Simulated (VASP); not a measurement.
Method: r2SCAN meta-GGA, VASP's PBE PAW potentials (set 64) (plane waves; VASP).

Gaps are without spin-orbit coupling.

```
Item                                                   Value
---------------------------------------------  -------------
volume per atom                                20.20 Å³/atom
band gap (over mesh and band path)                   1.74 eV
smallest direct gap (over mesh and band path)        1.74 eV
```

**Question.** Which relaxed crystal gives these values?
A. GaP, P6_3mc (186)
B. SrBrF, P4/nmm (129)
C. CaHI, P4/nmm (129)
D. MoTe2, P6_3/mmc (194)

**Answer.** A, GaP, P6_3mc (186)
